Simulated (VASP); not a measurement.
Given:

```xyz
2
Lattice="3.1831 0.0000 0.0000 0.0000 3.1831 0.0000 0.0000 0.0000 3.1831" Properties=species:S:1:pos:R:3 pbc="T T T"
Zn     1.5915     1.5915     1.5915
Au     0.0000     0.0000     0.0000
```

Computed with PBE GGA, VASP's PBE PAW potentials (set 64) (plane waves; VASP 6.6.1). Numerical set-up: 480 eV cut-off, 10×10×10 Γ-centred mesh, first-order Methfessel-Paxton smearing of 0.10 eV, potentials Zn Au.

Each relaxation starts from this cell, which is not quite at zero pressure but at 0.23 GPa; other phases were not tried.

### Question
The cell is relaxed at 1 GPa. What happens?

### Answer
The volume per atom goes from 16.13 to 16.04 Å³ (-0.6 %), and the cell becomes a = b = c = 3.177 Å, α = β = γ = 90.00°, space group Pm-3m. The relaxation stopped at 0.91 GPa and the starting cell was already slightly compressed, so the shrinkage from zero pressure to a full 1 GPa is somewhat larger.

### Question
The cell is relaxed at 20 GPa. What happens?

### Answer
The volume per atom goes from 16.13 to 14.32 Å³ (-11.2 %), and the cell becomes a = b = c = 3.0597 Å, α = β = γ = 90.00°, space group Pm-3m.

Failed runs are left out, and for metals the shear rows, which the mesh's noise covers.

The compound is AuZn in the CsCl type structure. The electron count is odd and the run is not spin-polarised, which forces a metal.
